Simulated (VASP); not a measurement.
A cell of HfS2 (1T layered) near equilibrium:

```yaml
crystal:
  lattice:
    - [1.82424, -3.15968, 0.00000]
    - [1.82424, 3.15968, 0.00000]
    - [0.00000, 0.00000, 6.55704]
  atoms:
    - { symbol: Hf, position: [0.00000, 0.00000, 0.00000] }
    - { symbol: S, position: [0.33333, 0.66667, 0.21993] }
    - { symbol: S, position: [0.66667, 0.33333, 0.78007] }
```

Computed with PBE GGA, VASP's PBE PAW potentials (set 64) (plane waves; VASP).

Without a dispersion term in the relaxation, distances and binding between the weakly bound layers, chains or molecules are unreliable, and so is what depends on them. Unless said otherwise, spin-orbit coupling is left out, though it shifts the bands of the heavy elements here.

```json
[
 {"run": "as it is", "ΔE (meV/atom)": "0.0", "σxx": "-0.08", "σyy": "-0.08", "σzz": "0.02", "largest shear component, with its sign (GPa)": "0.00", "gap (eV)": "1.25"},
 {"run": "after one change", "ΔE (meV/atom)": "8.6", "σxx": "-2.72", "σyy": "-2.72", "σzz": "-0.04", "largest shear component, with its sign (GPa)": "0.00", "gap (eV)": "1.49"}
]
```
Stress is in GPa, positive when the cell is compressed; gaps are those on the k-mesh, and 0.00 means metallic.

Name the change that produced these shifts.
(A) isotropic strain of +2.0 % with the ions relaxed
(B) biaxial strain of -0.5 % in the yz plane
(C) uniaxial strain of +4.0 % along y with the ions relaxed
(D) isotropic strain of -1.0 %

A, isotropic strain of +2.0 % with the ions relaxed

The compound is HfS2 in the 1T layered structure.
